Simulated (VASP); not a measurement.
Data:

```
CELL_PARAMETERS angstrom
      1.25644    -2.17621     0.00000
      1.25644     2.17621     0.00000
      0.00000     0.00000     7.64833
ATOMIC_POSITIONS crystal
  B  0.33333 0.66667 0.25000
  B  0.66667 0.33333 0.75000
  N  0.66667 0.33333 0.25000
  N  0.33333 0.66667 0.75000
```

Method: PBE GGA, VASP's PBE PAW potentials (set 64) (plane waves; VASP 6.6.1). Settings: 600 eV cut-off, 10×10×4 Γ-centred mesh, Gaussian smearing of 0.050 eV, potentials B N.

Without a dispersion term in the relaxation, distances and binding between the weakly bound layers, chains or molecules are unreliable, and so is what depends on them.

Each row applies one change to this cell, with the atoms kept at their fractional coordinates (clamped ions). The cell was relaxed at other settings and keeps the small stress of the first row; at a fixed cut-off the stress holds a Pulay part, so it need not integrate to ΔE exactly. Stress is in GPa, positive when the cell is compressed.

```
change                                    ΔE (meV/atom)    σxx    σyy   σzz  largest shear component, with its sign (GPa)
----------------------------------------  -------------  -----  -----  ----  --------------------------------------------
none                                                0.0  -0.29  -0.29  0.19                                          0.00
biaxial strain of -4.0 % in the xz plane           46.2  36.81   6.52  0.59                                          0.00
isotropic strain of -3.0 %                          [?]    [?]    [?]   [?]                                           [?]
uniaxial strain of -1.0 % along y                   [?]    [?]    [?]   [?]                                           [?]
uniaxial strain of -2.0 % along z                   0.7  -0.29  -0.29  0.35                                          0.00
```

Question: Complete the blanks.

Answer: 
- isotropic strain of -3.0 %, ΔE (meV/atom): 59.9
- isotropic strain of -3.0 %, σxx: 32.80
- isotropic strain of -3.0 %, σyy: 32.80
- isotropic strain of -3.0 %, σzz: 0.48
- isotropic strain of -3.0 %, largest shear component, with its sign (GPa): 0.00
- uniaxial strain of -1.0 % along y, ΔE (meV/atom): 2.6
- uniaxial strain of -1.0 % along y, σxx: 1.18
- uniaxial strain of -1.0 % along y, σyy: 7.80
- uniaxial strain of -1.0 % along y, σzz: 0.19
- uniaxial strain of -1.0 % along y, largest shear component, with its sign (GPa): 0.00

Failed runs are left out, and for metals the shear rows, which the mesh's noise covers.

The compound is BN in the hex structure.
